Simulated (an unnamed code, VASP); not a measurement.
# WO2: VASP beside the unnamed code, part 3 of 3

One calculation is typed for both programs; each brings its own data sets. How far apart do they land? The cell is taken from a series of runs on this material, whose earlier steps may have relaxed, scaled, displaced or heated it; both programs get it as it stands.

VASP 6.6.1 and the unnamed code.

So far: Set-up; the unnamed code: zone-centre phonons, LDA, pair 1; VASP: zone-centre phonons, LDA, pair 1; Differences.

## 5. VASP: zone-centre phonons, LDA, pair 2

Level of this step: LDA, no spin polarisation; plane waves and PAW (W, O) (VASP).

Second derivatives magnify differences that forces hide, and they need a tight electronic threshold.

Input file INCAR:

```
SYSTEM = WO2
PREC = Accurate
ENCUT = 600
EDIFF = 1E-08
NELM = 120
ISMEAR = 1
SIGMA = 0.2
LREAL = .FALSE.
ALGO = Normal
GGA = PW92
NBANDS = 15
LASPH = .TRUE.
LORBIT = 11
LWAVE = .FALSE.
LCHARG = .FALSE.
ISIF = 2
IBRION = 8
GGA_COMPAT = .FALSE.
NELMDL = -8
KPAR = 2
```

Input file POSCAR:

```
WO2
1.0
    2.9116485707      0.0000000000      0.0000000000
   -1.4558242854      2.5215616291      0.0000000000
    0.0000000000      0.0000000000     28.3080000000
W O
1 2
Direct
    0.0000000000      0.0000000000      0.3532570298
    0.3333333333      0.6666666667      0.3939117404
    0.6666666667      0.3333333333      0.3126023192
```

Input file KPOINTS:

```
Automatic mesh
0
Gamma
18 18 1
0 0 0
```

The projector-augmented-wave data sets are W and O (LDA family, release 64).

Launch:

```sh
mpirun -np 2 vasp_std
```

Numbers of over 12 decimals in the logs are rounded to 6 here.

Log:

```text
[banner, memory and clock lines left out]
running    2 mpi-ranks, on    1 nodes
[...]
[... a notice as in an earlier step ...]

 LDA part: xc-table for (Slater(with rela. corr.)+PW92), standard interpolation
 POSCAR, INCAR and KPOINTS ok, starting setup
[...]
entering main loop
       N       E                     dE             d eps       ncg     rms          rms(c)
DAV:   1     0.178762888287E+03    0.17876E+03   -0.69437E+03  1110   0.978E+02
DAV:   2    -0.105840048365E+02   -0.18935E+03   -0.17484E+03  2004   0.214E+02
DAV:   3    -0.346658495513E+02   -0.24082E+02   -0.23827E+02  1551   0.993E+01
DAV:   4    -0.351136417795E+02   -0.44779E+00   -0.44654E+00  1530   0.156E+01
[...]
DAV:  27    -0.303839096818E+02   -0.43339E-07   -0.51897E-10  1017   0.971E-05    0.650E-05
DAV:  28    -0.303839096940E+02   -0.12168E-07   -0.46861E-11  1094   0.536E-05    0.138E-05
DAV:  29    -0.303839096972E+02   -0.32755E-08    0.23508E-11  1164   0.279E-05
   1 F= -.30383910E+02 E0= -.30383857E+02  d E =-.156989E-03
[...]
RMM:  11    -0.348425166300E+00   -0.17898E-07    0.15068E-08  9270   0.215E-05    0.255E-06
RMM:  12    -0.348425177276E+00   -0.10977E-07    0.14384E-08  8670   0.124E-05    0.816E-07
RMM:  13    -0.348425180932E+00   -0.36557E-08    0.14051E-08  7595   0.104E-05    0.374E-07
 first order change of Fermi-energy   0.86062E-05
 force on displaced ion       2 direction 1 :  -8.016  -0.035   0.016
 Linear response progress:
  Degree of freedom:   4/  4
       N       E                     dE             d eps       ncg     rms          rms(c)
RMM:   1    -0.409786989954E+00   -0.40979E+00    0.25607E-01  2216   0.429E+00
RMM:   2    -0.398121310944E+00    0.11666E-01   -0.67017E-03  1688   0.710E-01    0.585E-01
RMM:   3    -0.398413233993E+00   -0.29192E-03   -0.16502E-03  1877   0.274E-01    0.335E-01
RMM:   4    -0.399485669640E+00   -0.10724E-02   -0.78467E-04  1718   0.182E-01    0.120E-01
[...]
RMM:  20    -0.399044822793E+00    0.12779E-07    0.28333E-09  1851   0.188E-05    0.669E-07
RMM:  21    -0.399044812230E+00    0.10563E-07    0.23624E-09  1836   0.162E-05    0.272E-07
RMM:  22    -0.399044810181E+00    0.20493E-08    0.29031E-09  1803   0.978E-06    0.141E-07
 first order change of Fermi-energy  -0.27924E+01
 force on displaced ion       2 direction 3 :   0.000   0.000 -19.477
 Linear response finished
```

Parts of OUTCAR (step 5):

```text
  Total       -1.6078454     -1.6078454      0.1716583      0.0000000     -0.0000000      0.0000000
  in kB      -12.3947321    -12.3947321      1.3232981      0.0000000     -0.0000000      0.0000000
  external PRESSURE =      -7.8220553 kB  Pullay stress =       0.0000000 kB

 POSITION                                       TOTAL-FORCE (eV/Angst)
 -----------------------------------------------------------------------------------
      0.00000      0.00000     10.00000        -0.000000     -0.000000     -0.000000
     -0.00000      1.68104     11.15085         0.000000      0.000000      0.111922
      1.45582      0.84052      8.84915        -0.000000     -0.000000     -0.111922
 -----------------------------------------------------------------------------------
    total drift:                               -0.000000     -0.000000      0.000010

[... 2 further parts left out ...]
```

## 6. The unnamed code: zone-centre phonons, LDA, pair 2

The same cell, functional (in two slightly different forms), mesh and smearing now go to the unnamed code, which takes its cutoff from its data sets.

The cell is taken from a series of runs on this material, whose earlier steps may have relaxed, scaled, displaced or heated it; both programs get it as it stands.

Input file input.yaml:

```yaml
crystal:
  lattice:
    - [2.9116485707, 0.0, 0.0]
    - [-1.4558242854, 2.5215616291, 0.0]
    - [0.0, 0.0, 28.308]
  atoms:
    - { symbol: W, position: [0.0, 0.0, 0.3532570298] }
    - { symbol: O, position: [0.3333333333, 0.6666666667, 0.3939117404] }
    - { symbol: O, position: [0.6666666667, 0.3333333333, 0.3126023192] }
  periodic: [true, true, false]
kpoints:
  mp_grid: { grid: [18, 18, 1] }
hamiltonian:
  xc: lda
  pseudopotentials: { kind: paw, paw: { folder: soft_1 }, xc_functional: pbe }
scf:
  occupations: { method: methfessel_paxton, width: 0.2 }
output:
  eigenvalues: true
phonons:
  method: dfpt
```

Launch:

```sh
dft run input.yaml --threads 4 --pin off --max-ram 16384MiB --backend cpu --events-out ev --progress --plain --runs-dir out
```

Log:

```text
[...]
Crystal: 3 atoms, lattice volume = 207.835 Å³
Basis set: ecut = 420 eV, 4019 PW (Γ), exchange–correlation on 40×40×384 points (8 copies of the dense FFT grid, shifted against one another)
Bands: 17, of which v1, the nominal top of the filled ones, is band 13 counted from 1 (12 counted from 0)
Symmetry: 12 space group operations
[...]
k-point 2: bands = [... 9 lower, -10.5881, -10.1781, -10.0758, -6.6544, -6.2183, -5.0816, -2.1595, -1.7580]
  k-point 90: bands = [... 9 lower, -11.9040, -11.4714, -10.4100, -6.1280, -5.5354, -3.8242, -1.1208, -0.5708]
[...]
ASR residual: 7.776e-5 → 0.000e0 eV/Å²; symmetrization residual: 9.603e-6 eV/Å²
[...]
ASR residual per site (eV/Å²): 7.78e-5 1.38e-5 1.25e-5
  Γ frequencies (cm⁻¹): 0.00 0.00 0.00 337.47 337.47 397.63 397.63 558.52 612.31
[...]
[key lines of the parts left out:]
SCF converged after 10 iterations
Free energy (F): -11240.935291 eV
Fermi energy:    -6.081592 eV
```

It took 20 s on 4 threads of AMD EPYC 9R45 (Zen 5), shared host; peak memory 1.2 GiB.

## 7. Side by side

What differs besides the data sets and the points named for the pairs above, as far as they apply: the data sets hold 26 valence electrons in the unnamed code (on its PAW soft_1 files) and 18 in VASP. Total energies have different zeros and are not compared.

The two programs side by side:

```
                  quantity  unnamed  VASP  difference
optical mode 1 to 2 (cm⁻¹)   337.5  348.9     -3.27 %
optical mode 3 to 4 (cm⁻¹)   397.6  411.2     -3.29 %
     optical mode 5 (cm⁻¹)   558.5  565.9     -1.30 %
     optical mode 6 (cm⁻¹)   612.3  623.9     -1.86 %
```

Modes are paired by rising frequency, not by their patterns, so a pair may set unlike modes beside each other; they are those without the splitting of longitudinal modes. Where the cell holds vacuum, a pressure given here is an average over it and none of the material.

## 8. Summary of results

- r.m.s. difference of the optical zone-centre modes, each program's sorted by frequency (zone-centre phonons, LDA, pair 1): 13 cm⁻¹
- difference in optical mode 1 (zone-centre phonons, LDA, pair 1): -4.6 %
- r.m.s. difference of the optical zone-centre modes, each program's sorted by frequency (zone-centre phonons, LDA, pair 2): 12 cm⁻¹
- difference in optical mode 3 to 4 (zone-centre phonons, LDA, pair 2): -3.3 %

**Reading.** The r.m.s. difference of the optical zone-centre modes, each program's sorted by frequency is 13 cm⁻¹ (zone-centre phonons, LDA, pair 1). The data sets hold unlike numbers of valence electrons (26 in the unnamed code and 18 in VASP), so part of the differences may come from the potentials. Among the rows given in per cent, the largest difference of the zone-centre phonons, LDA, pair 1 pair is in optical mode 1, -4.6 %. Among the rows given in per cent, the largest difference of the zone-centre phonons, LDA, pair 2 pair is in optical mode 3 to 4, -3.3 %. Such differences can come from data sets, numerical settings and the points named under the comparisons, not from the functional's error against experiment.

[Lines on the potential files, build, host, timing and source positions are cut from VASP's logs without a mark.]

[Logs are printed without paths, hosts, clocks, repeated set-up lines and the standing remarks that a program may print on its own settings, such as how far it seeks lower states.]

[Hosts, paths, dates, database ids (printed as entryN), source tags and the programs' standing remarks are cut or masked in the printed files.]

[VASP runs that did not converge can be left out without a line of their own.]
